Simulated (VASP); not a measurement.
Take KF (rock salt), against free atoms with fixed spin and no zero-point term, in VASP with PAW potentials, and its cohesive energy.

One run gives 4.27 eV/atom. Which level is it?
A) LDA
B) SCAN
C) PBE
D) PBEsol

A, LDA.  The others give 3.85 (PBEsol), 3.77 (SCAN), 3.71 (PBE).

Only levels that ran to the end are used. Left out are those held back, those with too coarse a band path, GW runs whose mesh misses a band edge, hybrids' fits of cells that aren't cubic and levels without matching references; a question may draw on a part of the rest.
